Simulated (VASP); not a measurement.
# LuP (Fm-3m) in VASP: a series of runs

LuP is run at these levels: PBEsol; tasks: single point.

All numbers are computed with VASP 6.6.1; they aren't measurements. Logs are shortened: lines on timing, memory, paths and dates and some standing lists are left out, and cuts for length are marked.

## 1. The cell of the first run

It takes space group Fm-3m (No. 225, cubic). The conventional cell has a = 5.538 Å, b = 5.538 Å, c = 5.538 Å, α = 90.00°, β = 90.00°, γ = 90.00°. Lu (site symmetry m-3m) has 6 P at 2.77 Å within 3.6 Å. Within 3.6 Å of P (site symmetry m-3m) lie 6 Lu at 2.77 Å.

## 2. Single point, PBEsol (21.24 Å³/atom)

INCAR

```
SYSTEM = LuP
ALGO = Normal
EDIFF = 1E-6
ENCUT = 520
GGA = PS
ISIF = 2
ISMEAR = 0
LASPH = .True.
LCHARG = .True.
LELF = .True.
LREAL = .False.
LVHAR = .True.
LWAVE = .False.
NBANDS = 22
NELM = 60
PREC = Accurate
SIGMA = 0.05
```

KPOINTS

```
k-points
0
Gamma
  10 10 10
  0 0 0
```

POSCAR

```
LuP
1.0
    0.0000000000      2.7691987628      2.7691987628
    2.7691987628      0.0000000000      2.7691987628
    2.7691987628      2.7691987628      0.0000000000
Lu P
1 1
Direct
    0.5000000000      0.5000000000      0.5000000000
    0.0000000000      0.0000000000      0.0000000000
```

Potentials or basis: VASP PAW PBE potentials, release 64 (Lu, P).

Launch:

```
$ cat potpaw_PBE.64/Lu/POTCAR potpaw_PBE.64/P/POTCAR > POTCAR
$ mpirun -np 1 vasp_std > vasp.out
```

OUTCAR:

```text
SYSTEM = LuP
   EDIFF = 1E-6
   ENCUT = 520
   GGA = PS
   ISIF = 2
   ISMEAR = 0
   LASPH = .True.
   LREAL = .False.
   NELM = 60
   PREC = Accurate

 ion  position               nearest neighbor table
   1  0.500  0.500  0.500-   2 2.77   2 2.77   2 2.77   2 2.77   2 2.77   2 2.77
   2  0.000  0.000  0.000-   1 2.77   1 2.77   1 2.77   1 2.77   1 2.77   1 2.77

  LATTYP: Found a face centered cubic cell.
 ALAT       =     5.5383975256

  Lattice vectors:

 A1 = (   0.0000000000,   2.7691987628,   2.7691987628)
 A2 = (   2.7691987628,   0.0000000000,   2.7691987628)
 A3 = (   2.7691987628,   2.7691987628,   0.0000000000)

Analysis of symmetry for initial positions (statically):
=====================================================================
 Subroutine PRICEL returns:
 Original cell was already a primitive cell.

 Routine SETGRP: Setting up the symmetry group for a
 face centered cubic supercell.

 Subroutine GETGRP returns: Found 48 space group operations
 (whereof 48 operations were pure point group operations)
 out of a pool of 48 trial point group operations.

The static configuration has the point symmetry O_h .

Analysis of symmetry for dynamics (positions and initial velocities):
=====================================================================
 Subroutine PRICEL returns:
 Original cell was already a primitive cell.

 Routine SETGRP: Setting up the symmetry group for a
 face centered cubic supercell.

 Subroutine GETGRP returns: Found 48 space group operations
 (whereof 48 operations were pure point group operations)
 out of a pool of 48 trial point group operations.

The dynamic configuration has the point symmetry O_h .

 Subroutine INISYM returns: Found 48 space group operations
 (whereof 48 operations are pure point group operations),
 and found     1 'primitive' translations

----------------------------------------------------------------------------------------

                                     Primitive cell

  volume of cell :      42.4710

  direct lattice vectors                    reciprocal lattice vectors
     0.000000000  2.769198763  2.769198763    -0.180557642  0.180557642  0.180557642
     2.769198763  0.000000000  2.769198763     0.180557642 -0.180557642  0.180557642
     2.769198763  2.769198763  0.000000000     0.180557642  0.180557642 -0.180557642

  length of vectors
     3.916238447  3.916238447  3.916238447     0.312735010  0.312735010  0.312735010

  position of ions in fractional coordinates (direct lattice)
     0.500000000  0.500000000  0.500000000
     0.000000000  0.000000000  0.000000000

  ion indices of the primitive-cell ions
   primitive index   ion index
                 1           1
                 2           2

----------------------------------------------------------------------------------------

 KPOINTS: k-points

Automatic generation of k-mesh.
 Grid dimensions read from file:
 generate k-points for:   10   10   10

 Generating k-lattice:

  Cartesian coordinates                     Fractional coordinates (reciprocal lattice)
    -0.018055764  0.018055764  0.018055764     0.100000000  0.000000000  0.000000000
     0.018055764 -0.018055764  0.018055764     0.000000000  0.100000000  0.000000000
     0.018055764  0.018055764 -0.018055764     0.000000000  0.000000000  0.100000000

  Length of vectors
     0.031273501  0.031273501  0.031273501

  Shift w.r.t. Gamma in fractional coordinates (k-lattice)
     0.000000000  0.000000000  0.000000000

 Subroutine IBZKPT returns following result:
 ===========================================

 Found     47 irreducible k-points:

 Following reciprocal coordinates:
            Coordinates               Weight
  0.000000  0.000000  0.000000      1.000000
  0.100000  0.000000  0.000000      8.000000
  0.200000  0.000000  0.000000      8.000000
  0.300000  0.000000  0.000000      8.000000
  0.400000  0.000000  0.000000      8.000000
  0.500000  0.000000  0.000000      4.000000
[... 16 lines left out ...]
  0.300000  0.300000  0.000000      6.000000
  0.400000  0.300000  0.000000     24.000000
 [... further k-points ...]
   k-points           NKPTS =     47   k-points in BZ     NKDIM =     47   number of bands    NBANDS=     22
   number of dos      NEDOS =    301   number of ions     NIONS =      2
   total plane-waves  NPLWV =  27000
   dimension x,y,z NGX =    30 NGY =   30 NGZ =   30
   dimension x,y,z NGXF=    60 NGYF=   60 NGZF=   60
   ions per type =               1   1
   NGX,Y,Z   is equivalent  to a cutoff of  12.74, 12.74, 12.74 a.u.
   NGXF,Y,Z  is equivalent  to a cutoff of  25.47, 25.47, 25.47 a.u.
 SYSTEM =  LuP
   PREC   = accura    normal or accurate (medium, high low for compatibility)
   ISTART =      0    job   : 0-new  1-cont  2-samecut
   ICHARG =      2    charge: 1-file 2-atom 10-const
   ISPIN  =      1    spin polarized calculation?
   LNONCOLLINEAR =      F non collinear calculations
   LSORBIT =      F    spin-orbit coupling
   LASPH  =      T    aspherical Exc in radial PAW
   ENCUT  =  520.0 eV  38.22 Ry    6.18 a.u.   7.28  7.28  7.28*2*pi/ulx,y,z
   NELM   =     60;   NELMIN=  2; NELMDL= -5     # of ELM steps
   EDIFF  = 0.1E-05   stopping-criterion for ELM
   LREAL  =      F    real-space projection
   EDIFFG = 0.1E-04   stopping-criterion for IOM
   NSW    =      0    number of steps for IOM
   IBRION =     -1    ionic relax: 0-MD 1-quasi-New 2-CG
   NFREE  =      0    steps in history (QN), initial steepest desc. (CG)
   ISIF   =      2    stress and relaxation
   ISYM   =      2    0-nonsym 1-usesym 2-fastsym
   POTIM  = 0.5000    time-step for ionic-motion
   TEBEG  =    0.0;   TEEND  =   0.0 temperature during run
   PSTRESS=    0.0 pullay stress
   NELECT =      30.0000    total number of electrons
   NUPDOWN=      -1.0000    fix difference up-down
   EMIN   =  10.00;   EMAX   =-10.00  energy-range for DOS
   EFERMI =   0.00;   METHOD = LEGACY
   ISMEAR =     0;   SIGMA  =   0.05  broadening in eV -4-tet -1-fermi 0-gaus
   EFERMI_NEDOS =   21; number of points for ismear=-14 and -15
   IALGO  =     38    algorithm
   IMIX   =      4    mixing-type and parameters
     AMIX     =   0.40;   BMIX     =  1.00
     AMIX_MAG =   1.60;   BMIX_MAG =  1.00
  volume/ion in A,a.u.               =      21.24       143.30
  Fermi-wavevector in a.u.,A,eV,Ry     =   1.457979  2.755180 28.921922  2.125701
  Thomas-Fermi vector in A             =   2.574717
   LORBIT       =      0    0 simple, 1 ext, 2 COOP (PROOUT), +10 PAW based schemes
   GGA     = PS    functional components
   LHFCALC =     F    Hartree Fock is set to
   AEXX    =    0.0000 exact exchange contribution
   IVDW    =     0    specifies the selected vdW correction
   LEPSILON=     F    determine dielectric tensor
   LRPA    =     F    only Hartree local field effects (RPA)
 non-spin polarized calculation
 Gauss-broadening in eV      SIGMA  =   0.05
  energy-cutoff  :      520.00
  volume of cell :       42.47
 maximum number of plane-waves:      1167
 NGX is ok and might be reduce to    30
   NGX = 15   NGY = 15   NGZ = 15

 number of electron      29.9999993 magnetization

 Free energy of the ion-electron system (eV)
  ---------------------------------------------------
  ext. energy  EPLUGINS =         0.00000000
  ---------------------------------------------------
  free energy    TOTEN  =       -13.88660448 eV

  energy without entropy =      -13.88614342  energy(sigma->0) =      -13.88637395

 E-fermi :   4.0042     XC(G=0): -11.0536

 val. band max:        3.9615021960   @ k =   0.3000   0.3000   0.0000
 cond. band min:       4.0390650479   @ k =   0.1000   0.1000   0.0000
 fundamental gap:      0.0775628519
 Fermi energy:         4.0042254513

 k-point     1 :       0.0000    0.0000    0.0000
  band No.  band energies     occupation
      1     -51.7288      2.00000
      2     -22.3494      2.00000
      3     -22.3494      2.00000
      4     -22.3494      2.00000
      5      -7.0589      2.00000
      6      -0.5493      2.00000
[... 14 lines left out ...]
     21       8.1573      0.00000
     22      12.6541      0.00000

 k-point     2 :       0.1000    0.0000    0.0000
  band No.  band energies     occupation
      1     -51.7283      2.00000
      2     -22.3670      2.00000
      3     -22.3513      2.00000
      4     -22.3513      2.00000
      5      -6.9191      2.00000
      6      -0.5546      2.00000
[... 14 lines left out ...]
     21       8.8564      0.00000
     22      13.1119      0.00000

 k-point     3 :       0.2000    0.0000    0.0000
  band No.  band energies     occupation
      1     -51.7269      2.00000
      2     -22.4124      2.00000
      3     -22.3563      2.00000
      4     -22.3563      2.00000
      5      -6.5227      2.00000
      6      -0.5707      2.00000
[... 14 lines left out ...]
     21      10.2521      0.00000
     22      13.9119      0.00000

 k-point     4 :       0.3000    0.0000    0.0000
  band No.  band energies     occupation
      1     -51.7253      2.00000
      2     -22.4676      2.00000
      3     -22.3624      2.00000
      4     -22.3624      2.00000
      5      -5.9450      2.00000
      6      -0.6066      2.00000
[... 14 lines left out ...]
     21      10.8882      0.00000
     22      13.6094      0.00000

 k-point     5 :       0.4000    0.0000    0.0000
  band No.  band energies     occupation
      1     -51.7240      2.00000
      2     -22.5116      2.00000
      3     -22.3673      2.00000
      4     -22.3673      2.00000
      5      -5.3499      2.00000
      6      -0.7715      2.00000
[... 417 lines left out ...]
 k-point    22 :      -0.2000    0.2000    0.0000
  band No.  band energies     occupation
      1     -51.7248      2.00000
      2     -22.4580      2.00000
      3     -22.3953      2.00000
      4     -22.3608      2.00000
      5      -5.8360      2.00000
      6      -0.5835      2.00000
[... 14 lines left out ...]
     21      11.5931      0.00000
     22      14.1318      0.00000

 k-point    23 :       0.3000    0.3000    0.0000
  band No.  band energies     occupation
      1     -51.7242      2.00000
      2     -22.4539      2.00000
      3     -22.3894      2.00000
      4     -22.3894      2.00000
      5      -5.9170      2.00000
      6      -0.5241      2.00000
[... 14 lines left out ...]
     21      11.7697      0.00000
     22      14.6214      0.00000

 k-point    24 :       0.4000    0.3000    0.0000
  band No.  band energies     occupation
      1     -51.7232      2.00000
      2     -22.4757      2.00000
      3     -22.4011      2.00000
      4     -22.3960      2.00000
      5      -5.6755      2.00000
      6      -0.5297      2.00000
[... 14 lines left out ...]
     21      10.8353      0.00000
     22      13.9940      0.00000

 [... further k-points ...]

------------------------ aborting loop because EDIFF is reached ----------------------------------------

  FORCE on cell =-STRESS in cart. coord.  units (eV):
  Direction    XX          YY          ZZ          XY          YZ          ZX
  --------------------------------------------------------------------------------------
  -------------------------------------------------------------------------------------
  Total       -1.0468343     -1.0468343     -1.0468343      0.0000000      0.0000000      0.0000000
  in kB      -39.4908181    -39.4908181    -39.4908181      0.0000000      0.0000000      0.0000000
  external PRESSURE =     -39.4908181 kB  Pullay stress =       0.0000000 kB

 VOLUME and BASIS-vectors are now :
 -----------------------------------------------------------------------------
  energy-cutoff  :      520.00
  volume of cell :       42.47
      direct lattice vectors                 reciprocal lattice vectors
     0.000000000  2.769198763  2.769198763    -0.180557642  0.180557642  0.180557642
     2.769198763  0.000000000  2.769198763     0.180557642 -0.180557642  0.180557642
     2.769198763  2.769198763  0.000000000     0.180557642  0.180557642 -0.180557642

 POSITION                                       TOTAL-FORCE (eV/Angst)
 -----------------------------------------------------------------------------------
      2.76920      2.76920      2.76920         0.000000     -0.000000      0.000000
      0.00000      0.00000      0.00000        -0.000000      0.000000     -0.000000
 -----------------------------------------------------------------------------------
    total drift:                                0.000000     -0.000000      0.000000

  FREE ENERGIE OF THE ION-ELECTRON SYSTEM (eV)
  ---------------------------------------------------
  free  energy   TOTEN  =       -13.8866044849 eV

  energy  without entropy=      -13.8861434247  energy(sigma->0) =      -13.88637395
```

Wall time 53 s (1 thread of Intel Xeon Platinum 8259CL at 2.50GHz (Skylake/Cascade Lake), shared host); peak memory 0.2 GiB.

Results:

```
Free energy            : -13.8866 eV
Pressure               : -3.9 GPa
Band gap on the k mesh : zero (bands 15 and 16 overlap by 1.19 eV)
```

Levels at points of the mesh, in eV from the Fermi level:
```csv
k point,band 13,band 14,band 15,band 16,band 17,band 18
"(0.00, 0.00, 0.00)",0.56,0.56,0.56,1.54,1.54,1.54
"(0.50, 0.00, 0.00)",-4.44,-2.14,-2.14,3.94,4.64,4.64
"(0.50, 0.50, 0.00)",-3.16,-0.80,-0.80,-0.62,3.15,3.66
```

Caveat: the cell stands under tension; the PAW data sets were made with another functional, which shifts forces and pressure a little; spin-orbit coupling is left out, which moves the levels of the heavy elements.

## 3. Single point, PBEsol (21.03 Å³/atom)

This run uses another cell than the first one, of 21.03 Å³/atom.

INCAR

```
SYSTEM = LuP
PREC = Accurate ; ENCUT = 520
EDIFF = 1E-7 ; ISMEAR = 0
SIGMA = 0.05 ; LREAL = .False.
LASPH = .True. ; NELM = 60
ALGO = Normal ; ISIF = 2
LWAVE = .False. ; LCHARG = .False.
GGA = PS ; NBANDS = 22
```

KPOINTS

```
regular mesh
0
Gamma
  10 10 10
  0 0 0
```

POSCAR

```
LuP
1.0
    0.0000000000      2.7600966089      2.7600966089
    2.7600966089      0.0000000000      2.7600966089
    2.7600966089      2.7600966089      0.0000000000
Lu P
1 1
Direct
    0.5000000000      0.5000000000      0.5000000000
    0.0000000000      0.0000000000      0.0000000000
```

Potentials or basis: VASP PAW PBE potentials, release 64 (Lu, P).

Launch:

```
$ cat potpaw_PBE.64/Lu/POTCAR potpaw_PBE.64/P/POTCAR > POTCAR
$ mpirun -np 1 vasp_std > vasp.out
```

It took 57 s on 1 thread of Intel Xeon Platinum 8259CL at 2.50GHz (Skylake/Cascade Lake), shared host; peak memory 0.2 GiB.

The run converged. Its results:

```
Free energy            : -13.8958 eV
Pressure               : -3.2 GPa
Band gap on the k mesh : zero (bands 15 and 16 overlap by 1.23 eV)
```

Levels at points of the mesh, in eV from the Fermi level:
| k point | band 13 | band 14 | band 15 | band 16 | band 17 | band 18 |
| --- | --- | --- | --- | --- | --- | --- |
| (0.00, 0.00, 0.00) | 0.58 | 0.58 | 0.58 | 1.53 | 1.53 | 1.53 |
| (0.50, 0.00, 0.00) | -4.41 | -2.17 | -2.17 | 3.96 | 4.68 | 4.68 |
| (0.50, 0.50, 0.00) | -3.17 | -0.79 | -0.79 | -0.66 | 3.20 | 3.68 |

Caveat: the cell stands under tension; the PAW data sets were made with another functional, which shifts forces and pressure a little; spin-orbit coupling is left out, which moves the levels of the heavy elements.

## 4. Single point, PBEsol

This run uses another cell than the first one, of 22.45 Å³/atom.

INCAR

```
ALGO = Normal
EDIFF = 1E-6
ENCUT = 520
GGA = PS
ISIF = 2
ISMEAR = 0
LASPH = T
LCHARG = F
LREAL = F
LWAVE = F
NBANDS = 22
NELM = 80
PREC = Accurate
SIGMA = 0.05
```

KPOINTS

```
k-points
0
Gamma
  10 10 10
```

POSCAR

```
LuP
1.0
    0.0000000000      2.8210000000      2.8210000000
    2.8210000000      0.0000000000      2.8210000000
    2.8210000000      2.8210000000      0.0000000000
Lu P
1 1
Direct
    0.5000000000      0.5000000000      0.5000000000
    0.0000000000      0.0000000000      0.0000000000
```

Launch:

```
$ cat potpaw_PBE.64/Lu/POTCAR potpaw_PBE.64/P/POTCAR > POTCAR
$ mpirun -np 1 vasp_std > vasp.out
```

Wall time 52 s (1 thread of Intel Xeon Platinum 8259CL at 2.50GHz (Skylake/Cascade Lake), shared host); peak memory 0.21 GiB.

It converged, with:

```
Free energy            : -13.7966 eV
Pressure               : -7.8 GPa
Band gap on the k mesh : zero (bands 15 and 16 overlap by 0.94 eV)
```

Levels at points of the mesh, in eV from the Fermi level:
| k point | band 11 | band 12 | band 13 | band 14 | band 15 | band 16 | band 17 | band 18 | band 19 | band 20 |
| --- | --- | --- | --- | --- | --- | --- | --- | --- | --- | --- |
| (0.00, 0.00, 0.00) | -4.62 | -4.62 | 0.47 | 0.47 | 0.47 | 1.57 | 1.57 | 1.57 | 2.35 | 2.35 |
| (0.50, 0.00, 0.00) | -4.63 | -4.62 | -4.61 | -2.03 | -2.03 | 3.80 | 4.43 | 4.43 | 4.44 | 7.01 |
| (0.50, 0.50, 0.00) | -4.64 | -4.64 | -3.10 | -0.84 | -0.84 | -0.47 | 2.87 | 3.54 | 5.33 | 5.33 |

Caveat: the cell stands under tension; the PAW data sets were made with another functional, which shifts forces and pressure a little; spin-orbit coupling is left out, which moves the levels of the heavy elements.

## 5. Summary

```csv
cell,gap on the mesh (eV),pressure (GPa)
"a = 3.916 Å, angles 60.0°, 2 atoms",none,-3.9
"a = 3.903 Å, angles 60.0°, 2 atoms",none,-3.2
"a = 3.989 Å, angles 60.0°, 2 atoms",none,-7.8
```

Alike in all rows: task single point; level PBEsol; potentials or basis VASP PAW PBE potentials, release 64 (Lu, P); no spin polarisation; k mesh 10 × 10 × 10; cutoff (eV) 520; smearing gaussian 0.05 eV.

Caveats: the cell stands under tension; the PAW data sets were made with another functional, which shifts forces and pressure a little; spin-orbit coupling is left out, which moves the levels of the heavy elements.

Total energies depend on the potentials used, so only differences within one code and one set of settings carry meaning.

The gap in the log of VASP goes by the Fermi energy; the results here count the filled bands.